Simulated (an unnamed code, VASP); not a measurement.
# Cross-check of Al13As13H30 (AlAs wire along [111], 26 atoms a period, H-terminated) between VASP and the unnamed code, part 2 of 2

One calculation is typed for both programs; each brings its own data sets. How far apart do they land? Of the first pair: The structure shown is the start of the unnamed-code relaxation below; VASP solves that cell, so the two are compared at the walk's first step.

VASP 6.6.1 and the unnamed code.

So far: The structure; the unnamed code: relaxation, PBE.

## (3) VASP: single point, PBE, start cell, pair 1

Level of this step: PBE; plane waves and PAW (Al, As, H) (VASP).

The same cell, functional, mesh and smearing now go to VASP, with its own data sets.

Lines of VASP's logs that name or quote its potential files are left out.

The input, INCAR:

```
SYSTEM = Al13As13H30
PREC = Accurate
ENCUT = 400
EDIFF = 1E-06
NELM = 120
ISMEAR = -1
SIGMA = 0.05
LREAL = Auto
ALGO = Normal
GGA = PE
NBANDS = 112
LORBIT = 11
LWAVE = .FALSE.
LCHARG = .FALSE.
ISIF = 2
LASPH = .TRUE.
GGA_COMPAT = .FALSE.
EFERMI = MIDGAP
KPAR = 4
```

The input, POSCAR:

```
Al13As13H30
1.0
   17.4670000000      0.0000000000      0.0000000000
    0.0000000000     16.7590000000      0.0000000000
    0.0000000000      0.0000000000      9.9246510000
Al As H
13 13 30
Direct
    0.2680356100      0.5005730652      0.0000000000
    0.3840178050      0.7099467749      0.0000000000
    0.5000000000      0.5005730652      0.0000000000
    0.6159821950      0.7099467749      0.0000000000
    0.3840178050      0.4307818486      0.3333333333
    0.5000000000      0.6401555582      0.3333333333
    0.6159821950      0.4307818486      0.3333333333
    0.3840178050      0.5703643415      0.6666666667
    0.5000000000      0.3609906319      0.6666666667
    0.6159821950      0.5703643415      0.6666666667
    0.3840178050      0.2911993556      0.0000000000
    0.6159821950      0.2911993556      0.0000000000
    0.7319643900      0.5005730652      0.0000000000
    0.2680356100      0.5005730652      0.2500000252
    0.3840178050      0.2911993556      0.2500000252
    0.3840178050      0.7099467749      0.2500000252
    0.5000000000      0.5005730652      0.2500000252
    0.6159821950      0.2911993556      0.2500000252
    0.6159821950      0.7099467749      0.2500000252
    0.7319643900      0.5005730652      0.2500000252
    0.3840178050      0.4307818486      0.5833333585
    0.5000000000      0.6401555582      0.5833333585
    0.6159821950      0.4307818486      0.5833333585
    0.3840178050      0.5703643415      0.9166666919
    0.5000000000      0.3609906319      0.9166666919
    0.6159821950      0.5703643415      0.9166666919
    0.1955806950      0.4569739841      0.3020588835
    0.2680356100      0.5877712274      0.3020588835
    0.3115628900      0.2476002745      0.3020588835
    0.3115628900      0.6663476938      0.3020588835
    0.3840178050      0.7971449370      0.3020588835
    0.4564727200      0.2476002745      0.3020588835
    0.5435272800      0.2476002745      0.3020588835
    0.6159821950      0.7971449370      0.3020588835
    0.6884371100      0.2476002745      0.3020588835
    0.6884371100      0.6663476938      0.3020588835
    0.7319643900      0.5877712274      0.3020588835
    0.8044193050      0.4569739841      0.3020588835
    0.3106279842      0.6145259860      0.6139360467
    0.5000000000      0.2726672833      0.6139360467
    0.6893720158      0.6145259860      0.6139360467
    0.3115628900      0.3871827675      0.6353922168
    0.5000000000      0.7273537204      0.6353922168
    0.6884371100      0.3871827675      0.6353922168
    0.1946458465      0.5447347097      0.9472693801
    0.2680356100      0.4122497762      0.9472693801
    0.3106279842      0.3353610001      0.9472693801
    0.3106279842      0.7541084194      0.9472693801
    0.3840178050      0.2028760666      0.9472693801
    0.4574076258      0.7541084194      0.9472693801
    0.5425923742      0.7541084194      0.9472693801
    0.6159821950      0.2028760666      0.9472693801
    0.6893720158      0.3353610001      0.9472693801
    0.6893720158      0.7541084194      0.9472693801
    0.7319643900      0.4122497762      0.9472693801
    0.8053541535      0.5447347097      0.9472693801
```

The input, KPOINTS:

```
Automatic mesh
0
Gamma
1 1 9
0 0 0
```

The projector-augmented-wave data sets are Al, As and H (PBE family, release 64).

Started as:

```console
mpirun -np 8 vasp_std
```

Numbers of over 12 decimals in the logs are rounded to 6 here.

Output:

```text
[banner, memory and clock lines left out]
running    8 mpi-ranks, on    1 nodes
[...]
|                                                                             |
|           W    W    AA    RRRRR   N    N  II  N    N   GGGG   !!!           |
|           W    W   A  A   R    R  NN   N  II  NN   N  G    G  !!!           |
|           W    W  A    A  R    R  N N  N  II  N N  N  G       !!!           |
|           W WW W  AAAAAA  RRRRR   N  N N  II  N  N N  G  GGG   !            |
|           WW  WW  A    A  R   R   N   NN  II  N   NN  G    G                |
|           W    W  A    A  R    R  N    N  II  N    N   GGGG   !!!           |
|                                                                             |
|     For optimal performance we recommend to set                             |
|       NCORE = 2 up to number-of-cores-per-socket                            |
|     NCORE specifies how many cores store one orbital (NPAR=cpu/NCORE).      |
|     This setting can greatly improve the performance of VASP for DFT.       |
|     The default, NCORE=1 might be grossly inefficient on modern             |
|     multi-core architectures or massively parallel machines. Do your        |
|     Unfortunately you need to use the default for GW and RPA                |
|     calculations (for HF NCORE is supported but not extensively tested      |
|     yet).                                                                   |
|                                                                             |

 LDA part: xc-table for (Slater+PW92), standard interpolation
 POSCAR, INCAR and KPOINTS ok, starting setup
[...]
entering main loop
       N       E                     dE             d eps       ncg     rms          rms(c)
DAV:   1     0.600333568786E+03    0.60033E+03   -0.33257E+04  1136   0.662E+02
DAV:   2    -0.114590628721E+03   -0.71492E+03   -0.69038E+03  1632   0.141E+02
DAV:   3    -0.217507481861E+03   -0.10292E+03   -0.10207E+03  1376   0.565E+01
DAV:   4    -0.221566369065E+03   -0.40589E+01   -0.40503E+01  1464   0.131E+01
[...]
DAV:  25    -0.207394790629E+03   -0.13291E-05   -0.80539E-08  1184   0.499E-04    0.269E-04
DAV:  26    -0.207394792625E+03   -0.19954E-05   -0.97023E-08   944   0.437E-04    0.166E-04
DAV:  27    -0.207394793010E+03   -0.38547E-06   -0.19297E-08  1048   0.214E-04
   1 F= -.20739479E+03 E0= -.20739476E+03  d E =-.623572E-04
```

Parts of OUTCAR (step 3):

```text
  Total        7.2187729      7.2227875      4.1976646      0.0000000      0.0136410      0.0000000
  in kB        3.9810011      3.9832151      2.3149235      0.0000000      0.0075227      0.0000000
  external PRESSURE =       3.4263799 kB  Pullay stress =       0.0000000 kB

 POSITION                                       TOTAL-FORCE (eV/Angst)
 -----------------------------------------------------------------------------------
      4.68178      8.38910      0.00000        -0.469089      0.397184     -1.066635
      6.70764     11.89800      0.00000        -0.573211      0.217502     -1.063656
      8.73350      8.38910      0.00000        -0.000000      0.006284     -0.996615
     10.75936     11.89800      0.00000         0.573211      0.217502     -1.063656
      6.70764      7.21947      3.30822         0.030429      0.022031      0.859622
      8.73350     10.72837      3.30822        -0.000000     -0.027957      0.858823
     10.75936      7.21947      3.30822        -0.030429      0.022031      0.859622
      6.70764      9.55874      6.61643        -0.428348      0.253939      0.555277
      8.73350      6.04984      6.61643        -0.000000     -0.490641      0.553210
     10.75936      9.55874      6.61643         0.428348      0.253939      0.555277
      6.70764      4.88021      0.00000         0.111290     -0.594882     -1.063583
     10.75936      4.88021      0.00000        -0.111290     -0.594882     -1.063583
     12.78522      8.38910      0.00000         0.469089      0.397184     -1.066635
      4.68178      8.38910      2.48116        -0.064749     -0.322500     -0.311534
[...]
-----------------------------------------------------------------------------------
    total drift:                                0.000000      0.019067     -0.005507

  FREE ENERGIE OF THE ION-ELECTRON SYSTEM (eV)
  ---------------------------------------------------
  free  energy   TOTEN  =      -207.3947930102 eV

  energy  without entropy=     -207.3947306529  energy(sigma->0) =     -207.39476183

[... 3 further parts left out ...]
[key lines of the parts left out:]
E-fermi :  -2.1655
```

## (4) Differences

Known differences besides the potentials themselves: the data sets hold 264 valence electrons in the unnamed code (on its PAW soft_1 files) and 134 in VASP; the cutoff is 420 eV in the unnamed code and 400 eV in VASP (PREC = Accurate, projectors in real space). Total energies have different zeros and are not compared.

Forces on 10 of the 56 atoms, those with the largest forces and the largest differences (eV/Å; atoms numbered as in POSCAR):

| atom | unnamed code x, y, z | VASP x, y, z |
| --- | --- | --- |
| Al1 | -0.464, 0.400, -1.075 | -0.469, 0.397, -1.067 |
| Al2 | -0.574, 0.213, -1.073 | -0.573, 0.218, -1.064 |
| Al3 | 0.000, 0.006, -1.002 | 0.000, 0.006, -0.997 |
| Al4 | 0.574, 0.213, -1.073 | 0.573, 0.218, -1.064 |
| Al11 | 0.115, -0.594, -1.072 | 0.111, -0.595, -1.064 |
| Al12 | -0.115, -0.594, -1.072 | -0.111, -0.595, -1.064 |
| Al13 | 0.464, 0.400, -1.075 | 0.469, 0.397, -1.067 |
| As15 | -0.318, 0.045, -0.259 | -0.312, 0.110, -0.314 |
| As18 | 0.318, 0.045, -0.259 | 0.312, 0.110, -0.314 |
| As20 | 0.120, -0.296, -0.258 | 0.065, -0.323, -0.312 |

The forces differ by 28 meV/Å r.m.s., which is 6.9 % of the r.m.s. force of 0.408 eV/Å (both taken over all components).

## (5) the unnamed code: relaxation, PBE

This run makes the geometry at which the two programs are then compared. The cell compared in this pair holds 2889.14 Å³, against 2905.24 Å³ for the pair before.

The structure compared here is the end of the unnamed-code relaxation.

This is the run of step 2 again, met here at its other cell.

## (6) VASP: single point, PBE, cell relaxed in part, pair 2

The same cell, functional, mesh and smearing now go to VASP, with its own data sets.

INCAR, as its differences from that of step 3:

```diff
@@ -2,3 +2,3 @@
 PREC = Accurate
-ENCUT = 400
+ENCUT = 500
 EDIFF = 1E-06
```

The input, POSCAR:

```
Al13As13H30
1.0
   17.4670000000      0.0000000000      0.0000000000
    0.0000000000     16.7590000000      0.0000000000
    0.0000000000      0.0000000000      9.8696559436
Al As H
13 13 30
Direct
    0.2512785069      0.5165446598      0.9811885983
    0.3622833644      0.7170297126      0.9809866407
    0.5000000000      0.5005468106      0.9943561566
    0.6377166356      0.7170297126      0.9809866407
    0.3851652166      0.4316394613      0.3412761726
    0.5000000000      0.6389325470      0.3412167509
    0.6148347834      0.4316394613      0.3412761726
    0.3767333848      0.5747548829      0.6779521764
    0.5000000000      0.3521505930      0.6778507933
    0.6232666152      0.5747548829      0.6779521764
    0.3890165487      0.2679207217      0.9810405311
    0.6109834513      0.2679207217      0.9810405311
    0.7487214931      0.5165446598      0.9811885983
    0.2685051799      0.4925184584      0.2376941941
    0.3772530025      0.2959762522      0.2373057374
    0.3911449315      0.7137766761      0.2373902602
    0.5000000000      0.5006773699      0.2501220511
    0.6227469975      0.2959762522      0.2373057374
    0.6088550685      0.7137766761      0.2373902602
    0.7314948201      0.4925184584      0.2376941941
    0.3909392019      0.4349116826      0.5902720675
    0.5000000000      0.6318643311      0.5902490132
    0.6090607981      0.4349116826      0.5902720675
    0.3808937303      0.5721437244      0.9269344569
    0.5000000000      0.3571689624      0.9268658449
    0.6191062697      0.5721437244      0.9269344569
    0.2035164365      0.4435817326      0.2979173205
    0.2543717030      0.5669420172      0.3217405412
    0.3041590903      0.2616614066      0.2975776491
    0.3222200819      0.6894241587      0.3214895734
    0.3993347963      0.7969678682      0.2973211643
    0.4320906830      0.2459971609      0.3212371509
    0.5679093170      0.2459971609      0.3212371509
    0.6006652037      0.7969678682      0.2973211643
    0.6958409097      0.2616614066      0.2975776491
    0.6777799181      0.6894241587      0.3214895734
    0.7456282970      0.5669420172      0.3217405412
    0.7964835635      0.4435817326      0.2979173205
    0.3047626204      0.6179398935      0.6099398029
    0.5000000000      0.2655445015      0.6099539147
    0.6952373796      0.6179398935      0.6099398029
    0.3187827520      0.3915048864      0.6350191000
    0.5000000000      0.7186484499      0.6352535466
    0.6812172480      0.3915048864      0.6350191000
    0.1891726390      0.5859080798      0.9713265409
    0.2372057824      0.4286431836      0.9250150449
    0.3090567429      0.2986819272      0.9236239648
    0.2735135685      0.7381627819      0.9715695411
    0.4157798906      0.1771617808      0.9723026012
    0.4281487327      0.7734863576      0.9239071741
    0.5718512673      0.7734863576      0.9239071741
    0.5842201094      0.1771617808      0.9723026012
    0.6909432571      0.2986819272      0.9236239648
    0.7264864315      0.7381627819      0.9715695411
    0.7627942176      0.4286431836      0.9250150449
    0.8108273610      0.5859080798      0.9713265409
```

KPOINTS is that of step 3.

Started as:

```console
mpirun -np 8 vasp_std
```

Output:

```text
[banner, memory and clock lines left out]
running    8 mpi-ranks, on    1 nodes
[...]
[... a notice as in an earlier step ...]

 LDA part: xc-table for (Slater+PW92), standard interpolation
 POSCAR, INCAR and KPOINTS ok, starting setup
[...]
entering main loop
       N       E                     dE             d eps       ncg     rms          rms(c)
DAV:   1     0.652864566059E+03    0.65286E+03   -0.36735E+04  1120   0.787E+02
DAV:   2    -0.103387581156E+03   -0.75625E+03   -0.72768E+03  1600   0.147E+02
DAV:   3    -0.219001104688E+03   -0.11561E+03   -0.11475E+03  1392   0.601E+01
DAV:   4    -0.223708404735E+03   -0.47073E+01   -0.46976E+01  1448   0.142E+01
[...]
DAV:  24    -0.211793816709E+03   -0.48796E-05   -0.32251E-07  1080   0.101E-03    0.469E-04
DAV:  25    -0.211793818690E+03   -0.19809E-05   -0.13812E-07  1056   0.621E-04    0.606E-04
DAV:  26    -0.211793819170E+03   -0.47984E-06   -0.20233E-08  1168   0.378E-04
   1 F= -.21179382E+03 E0= -.21179382E+03  d E =-.557026E-13
```

From OUTCAR (step 6):

```text
  Total        0.5394710      0.5400192      0.1079333      0.0000000      0.0127496      0.0000000
  in kB        0.2991646      0.2994686      0.0598546      0.0000000      0.0070703      0.0000000
  external PRESSURE =       0.2194960 kB  Pullay stress =       0.0000000 kB

 POSITION                                       TOTAL-FORCE (eV/Angst)
 -----------------------------------------------------------------------------------
      4.38908      8.65677      9.68399        -0.007854     -0.003623     -0.012305
      6.32800     12.01670      9.68200        -0.004286      0.008072     -0.009391
      8.73350      8.38866      9.81395         0.000000      0.000650      0.005057
     11.13900     12.01670      9.68200         0.004286      0.008072     -0.009391
      6.72768      7.23385      3.36828         0.009571      0.003612     -0.024636
      8.73350     10.70787      3.36769         0.000000     -0.010758     -0.026278
     10.73932      7.23385      3.36828        -0.009571      0.003612     -0.024636
      6.58040      9.63232      6.69115        -0.012438      0.006515     -0.004139
      8.73350      5.90169      6.69015         0.000000     -0.022081     -0.003649
     10.88660      9.63232      6.69115         0.012438      0.006515     -0.004139
      6.79495      4.49008      9.68253        -0.008591     -0.008703     -0.011000
     10.67205      4.49008      9.68253         0.008591     -0.008703     -0.011000
     13.07792      8.65677      9.68399         0.007854     -0.003623     -0.012305
      4.68998      8.25412      2.34596         0.054827     -0.025354     -0.056364
[...]
-----------------------------------------------------------------------------------
    total drift:                               -0.000000     -0.036692     -0.015766

  FREE ENERGIE OF THE ION-ELECTRON SYSTEM (eV)
  ---------------------------------------------------
  free  energy   TOTEN  =      -211.7938191695 eV

  energy  without entropy=     -211.7938191695  energy(sigma->0) =     -211.79381917

[... 1 part as in an earlier step ...]

[... 2 further parts left out ...]
[key lines of the parts left out:]
E-fermi :  -2.3159
```

## (7) Side by side

What differs besides the data sets and the points named for the pairs above, as far as they apply: the data sets hold 264 valence electrons in the unnamed code (on its PAW soft_1 files) and 134 in VASP; the cutoff is 420 eV in the unnamed code and 500 eV in VASP (PREC = Accurate, projectors in real space). Total energies have different zeros and are not compared.

Both answers:

| quantity | unnamed code | VASP | difference |
| --- | --- | --- | --- |
| pressure (GPa) | 0.00 | 0.02 | -0.03 |
| gap on the k mesh (eV) | 3.142 | 3.139 | +0.003 |

Forces on 7 of the 56 atoms, those with the largest forces and the largest differences (eV/Å; atoms numbered as in POSCAR):

| atom | unnamed code x, y, z | VASP x, y, z |
| --- | --- | --- |
| As14 | -0.006, -0.008, 0.026 | 0.055, -0.025, -0.056 |
| As15 | -0.010, -0.001, 0.028 | 0.007, 0.065, -0.055 |
| As16 | 0.004, 0.010, 0.027 | 0.054, -0.036, -0.052 |
| As18 | 0.010, -0.001, 0.028 | -0.007, 0.065, -0.055 |
| As19 | -0.004, 0.010, 0.027 | -0.054, -0.036, -0.052 |
| As20 | 0.006, -0.008, 0.026 | -0.055, -0.025, -0.056 |
| H28 | -0.008, -0.003, -0.008 | -0.023, 0.065, 0.038 |

The forces differ by 33 meV/Å r.m.s., where the r.m.s. force is 0.009 eV/Å in the unnamed code and 0.029 eV/Å in VASP: the atoms lie near their places of rest in the unnamed code, so a percentage would say little (all taken over all components). A gap on the mesh is an upper bound, since the band edges may lie between its points.

## (8) What came out

```json
{"r.m.s. force difference (single point, PBE, start cell, pair 1)": "6.9 % of the r.m.s. force", "r.m.s. force difference (single point, PBE, cell relaxed in part, pair 2)": "33 meV/Å"}
```

What this shows: The r.m.s. force difference is 33 meV/Å (single point, PBE, cell relaxed in part, pair 2), beyond the 12 meV/Å picked in this series as the mark of a large difference. The data sets hold unlike numbers of valence electrons (264 in the unnamed code and 134 in VASP), so part of the differences may come from the potentials. What causes the difference of the single point, PBE, start cell, pair 1 pair stays open here. What causes the difference of the single point, PBE, cell relaxed in part, pair 2 pair stays open here. How closely two codes agree says nothing of how well the functional describes the real material.

[Lines on the potential files, build, host, timing and source positions are cut from VASP's logs without a mark.]

[Logs are printed without paths, hosts, clocks, repeated set-up lines and the standing remarks that a program may print on its own settings, such as how far it seeks lower states.]

[Hosts, paths, dates, database ids (printed as entryN), source tags and the programs' standing remarks are cut or masked in the printed files.]

[VASP runs that did not converge can be left out without a line of their own.]
